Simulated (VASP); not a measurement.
# TaMoSeS3 (an interface model) in VASP: a series of runs

One crystal, TaMoSeS3 (an interface model), is run at these levels: PBEsol+D4; tasks: single point, relaxation of the atoms.

Program: VASP 6.6.1. These are calculated values, not measurements. Logs are shortened: lines on timing, memory, paths and dates and some standing lists are left out, and cuts for length are marked.

## Step 1: The crystal as given

The cell holds a interface, 6 atoms: a = 3.236 Å, b = 3.236 Å, c = 24.520 Å, α = 90.00°, β = 90.00°, γ = 120.00°.

The cell was built by a generator and needn't be a form met in nature.

## Step 2: Single point, PBEsol+D4

INCAR

```
PREC     = Accurate       # precision mode
ENCUT    = 520            # plane-wave cutoff, eV
EDIFF    = 1E-6           # SCF threshold, eV
ISMEAR   = 0              # smearing method
SIGMA    = 0.04           # smearing width, eV
LREAL    = False          # projectors in reciprocal space
LASPH    = True           # aspherical terms in the spheres
NELM     = 100            # most SCF steps
ALGO     = Fast           # electronic algorithm
ISIF     = 2              # what is computed and relaxed
LWAVE    = False          # write WAVECAR
LCHARG   = False          # write CHGCAR
LDIPOL   = True         
IDIPOL   = 3            
DIPOL    = 0.5 0.5 0.499
GGA      = PS             # functional
IVDW     = 13             # dispersion correction
NBANDS   = 34             # bands
```

KPOINTS

```
Automatic mesh
0
Gamma
  12 12 1
```

POSCAR

```
TaMoSeS3
1.0
    3.2356011325      0.0000000000      0.0000000000
   -1.6178005663      2.8021127773      0.0000000000
    0.0000000000      0.0000000000     24.5200000000
S Ta Mo Se
3 1 1 1
Direct
    0.6666666667      0.3333333333      0.3157666607
    0.6666666667      0.3333333333      0.4443318284
    0.0000000000      0.0000000000      0.5534776713
    0.3333333333      0.6666666667      0.3803559441
    0.3333333333      0.6666666667      0.6147975939
    0.0000000000      0.0000000000      0.6835215252
```

Potentials or basis: VASP PAW PBE potentials, release 64 (S, Ta_pv, Mo_sv, Se).

Launch:

```console
cat potpaw_PBE.64/S/POTCAR potpaw_PBE.64/Ta_pv/POTCAR potpaw_PBE.64/Mo_sv/POTCAR potpaw_PBE.64/Se/POTCAR > POTCAR
mpirun -np 1 vasp_std > vasp.out
```

OUTCAR:

```text
PREC = Accurate
   ENCUT = 520
   EDIFF = 1E-6
   ISMEAR = 0
   LREAL = False
   LASPH = True
   NELM = 100
   ISIF = 2
   GGA = PS
   IVDW = 13

 ion  position               nearest neighbor table
   1  0.667  0.333  0.316-   4 2.45   4 2.45   4 2.45
   2  0.667  0.333  0.444-   4 2.44   4 2.44   4 2.44
   3  0.000  0.000  0.553-   5 2.40   5 2.40   5 2.40
   4  0.333  0.667  0.380-   2 2.44   2 2.44   2 2.44   1 2.45   1 2.45   1 2.45
   5  0.333  0.667  0.615-   3 2.40   3 2.40   3 2.40   6 2.52   6 2.52   6 2.52
   6  0.000  0.000  0.684-   5 2.52   5 2.52   5 2.52

  LATTYP: Found a hexagonal cell.
 ALAT       =     3.2356011325
 C/A-ratio  =     7.5781899548

  Lattice vectors:

 A1 = (   3.2356011325,   0.0000000000,   0.0000000000)
 A2 = (  -1.6178005663,   2.8021127773,   0.0000000000)
 A3 = (   0.0000000000,   0.0000000000,  24.5200000000)

Analysis of symmetry for initial positions (statically):
=====================================================================
 Subroutine PRICEL returns:
 Original cell was already a primitive cell.

 Routine SETGRP: Setting up the symmetry group for a
 hexagonal supercell.

 Subroutine GETGRP returns: Found  6 space group operations
 (whereof  6 operations were pure point group operations)
 out of a pool of 24 trial point group operations.

The static configuration has the point symmetry C_3v.

Analysis of symmetry for dynamics (positions and initial velocities):
=====================================================================
 Subroutine PRICEL returns:
 Original cell was already a primitive cell.

 Routine SETGRP: Setting up the symmetry group for a
 hexagonal supercell.

 Subroutine GETGRP returns: Found  6 space group operations
 (whereof  6 operations were pure point group operations)
 out of a pool of 24 trial point group operations.

The dynamic configuration has the point symmetry C_3v.

 Subroutine INISYM returns: Found  6 space group operations
 (whereof  6 operations are pure point group operations),
 and found     1 'primitive' translations

----------------------------------------------------------------------------------------

                                     Primitive cell

  volume of cell :     222.3111

  direct lattice vectors                    reciprocal lattice vectors
     3.235601132  0.000000000  0.000000000     0.309061581  0.178436787  0.000000000
    -1.617800566  2.802112777  0.000000000     0.000000000  0.356873573  0.000000000
     0.000000000  0.000000000 24.520000000     0.000000000  0.000000000  0.040783034

  length of vectors
     3.235601132  3.235601133 24.520000000     0.356873573  0.356873573  0.040783034

[... 97 lines left out ...]
   ISMEAR =     0;   SIGMA  =   0.04  broadening in eV -4-tet -1-fermi 0-gaus
   EFERMI_NEDOS =   21; number of points for ismear=-14 and -15
   IALGO  =     68    algorithm
   IMIX   =      4    mixing-type and parameters
     AMIX     =   0.40;   BMIX     =  1.00
     AMIX_MAG =   1.60;   BMIX_MAG =  1.00
  volume/ion in A,a.u.               =      37.05       250.04
  Fermi-wavevector in a.u.,A,eV,Ry     =   0.988902  1.868753 13.305502  0.977927
  Thomas-Fermi vector in A             =   2.120462
   LORBIT       =      0    0 simple, 1 ext, 2 COOP (PROOUT), +10 PAW based schemes
   GGA     = PS    functional components
   LHFCALC =     F    Hartree Fock is set to
   AEXX    =    0.0000 exact exchange contribution
   IVDW    =    13    specifies the selected vdW correction
   LEPSILON=     F    determine dielectric tensor
   LRPA    =     F    only Hartree local field effects (RPA)
 non-spin polarized calculation
 RMM-DIIS sequential band-by-band and
 Gauss-broadening in eV      SIGMA  =   0.04
  energy-cutoff  :      520.00
  volume of cell :      222.31
 maximum number of plane-waves:      6043
   NGX = 13   NGY = 13   NGZ = 91

 dipolmoment           0.000000      0.000000      0.784276 electrons x Angstroem

 number of electron      49.0000008 magnetization

 dipolmoment           0.000000      0.000000     -0.055265 electrons x Angstroem

 Free energy of the ion-electron system (eV)
  ---------------------------------------------------
  ext. energy  EPLUGINS =         0.00000000
  ---------------------------------------------------
  free energy    TOTEN  =       -47.06692446 eV

  energy without entropy =      -47.06524218  energy(sigma->0) =      -47.06608332

 E-fermi :   0.2661     XC(G=0):  -5.8349

 val. band max:        0.2508970387   @ k =   0.2500  -0.0000   0.0000
 cond. band min:       0.3910166583   @ k =   0.3333   0.1667   0.0000
 fundamental gap:      0.1401196197
 Fermi energy:         0.2661348716

 k-point     1 :       0.0000    0.0000    0.0000
  band No.  band energies     occupation
      1     -60.8701      2.00000
      2     -35.0699      2.00000
      3     -34.8627      2.00000
      4     -34.8627      2.00000
      5     -33.9619      2.00000
      6     -33.7839      2.00000
[... 692 lines left out ...]
     33       6.4845      0.00000
     34       6.5934      0.00000

------------------------ aborting loop because EDIFF is reached ----------------------------------------

 vacuum level on the upper side and lower side of the slab       (xc-potential included)        -0.667         0.404

  DFT-D4 for vdW energy calculation

  Edisp (eV):   -1.15724

  FORCE on cell =-STRESS in cart. coord.  units (eV):
  Direction    XX          YY          ZZ          XY          YZ          ZX
  --------------------------------------------------------------------------------------
  -------------------------------------------------------------------------------------
  Total       0.13744     0.13744     0.13702    -0.00000     0.00000     0.00000
  in kB       0.99055     0.99055     0.98746    -0.00000     0.00000     0.00000
  external pressure =        0.99 kB  Pullay stress =        0.00 kB

 VOLUME and BASIS-vectors are now :
 -----------------------------------------------------------------------------
  energy-cutoff  :      520.00
  volume of cell :      222.31
      direct lattice vectors                 reciprocal lattice vectors
     3.235601132  0.000000000  0.000000000     0.309061581  0.178436787  0.000000000
    -1.617800566  2.802112777  0.000000000     0.000000000  0.356873573  0.000000000
     0.000000000  0.000000000 24.520000000     0.000000000  0.000000000  0.040783034

 POSITION                                       TOTAL-FORCE (eV/Angst)
 -----------------------------------------------------------------------------------
      1.61780      0.93404      7.74260        -0.000000      0.000000     -0.022587
      1.61780      0.93404     10.89502        -0.000000     -0.000000      0.018849
      0.00000      0.00000     13.57127        -0.000000      0.000000      0.001908
     -0.00000      1.86808      9.32633         0.000000     -0.000000     -0.004155
     -0.00000      1.86808     15.07484         0.000000      0.000000     -0.038397
      0.00000      0.00000     16.75995        -0.000000      0.000000      0.044381
 -----------------------------------------------------------------------------------
    total drift:                                0.000000     -0.000000     -0.000023

  FREE ENERGIE OF THE ION-ELECTRON SYSTEM (eV)
  ---------------------------------------------------
  free  energy   TOTEN  =       -48.2241615314 eV

  energy  without entropy=      -48.2224792583  energy(sigma->0) =      -48.22332039

 vacuum level on the upper side and lower side of the slab         5.103         6.194
```

OSZICAR:

```text
N       E                     dE             d eps       ncg     rms          rms(c)
DAV:   1     0.394211648294E+03    0.39421E+03   -0.24331E+04  1484   0.122E+03
DAV:   2    -0.208100160731E+02   -0.41502E+03   -0.40161E+03  1642   0.301E+02
DAV:   3    -0.489196770604E+02   -0.28110E+02   -0.27439E+02  1662   0.737E+01
[... 20 lines left out ...]
RMM:  24    -0.470669153373E+02   -0.15598E-04   -0.81623E-07   975   0.243E-03    0.199E-03
RMM:  25    -0.470669194194E+02   -0.40821E-05   -0.16258E-07   706   0.139E-03    0.623E-04
RMM:  26    -0.470669230113E+02   -0.35919E-05   -0.18152E-07   712   0.138E-03    0.285E-04
RMM:  27    -0.470669240140E+02   -0.10027E-05   -0.83410E-08   530   0.102E-03    0.120E-04
RMM:  28    -0.470669244570E+02   -0.44306E-06   -0.47782E-08   468   0.957E-04
   1 F= -.48224162E+02 E0= -.48223320E+02  d E =-.168227E-02
```

Wall time 2.8 min (1 thread of Intel Xeon Platinum 8488C (Sapphire Rapids), shared host); peak memory 0.43 GiB.

What came out:

- Free energy: -48.2242 eV
- Largest force: 0.044 eV/Å
- Band gap on the k mesh: none (metal or under the smearing width)
- Dispersion energy per atom: -0.193 eV

Forces on the atoms (eV/Å):
```
S    0.000  0.000 -0.023
S    0.000  0.000  0.019
S    0.000  0.000  0.002
Ta   0.000  0.000 -0.004
Mo   0.000  0.000 -0.038
Se   0.000  0.000  0.044
```

Levels at points of the mesh, in eV from the Fermi level:
```
           k point  band 20  band 21  band 22  band 23  band 24  band 25  band 26  band 27  band 28  band 29
(0.00, 0.00, 0.00)    -1.71    -1.50    -1.04    -1.04    -0.11     1.28     2.38     2.38     2.79     2.79
(0.50, 0.00, 0.00)    -2.52    -1.64    -1.27    -0.97    -0.96    -0.25     1.67     2.13     3.20     3.81
```

Caveat: the PAW data sets were made with another functional, which shifts forces and pressure a little. Spin-orbit coupling is left out, which matters for the levels of Ta.

(Part 1 of 2 ends here.)
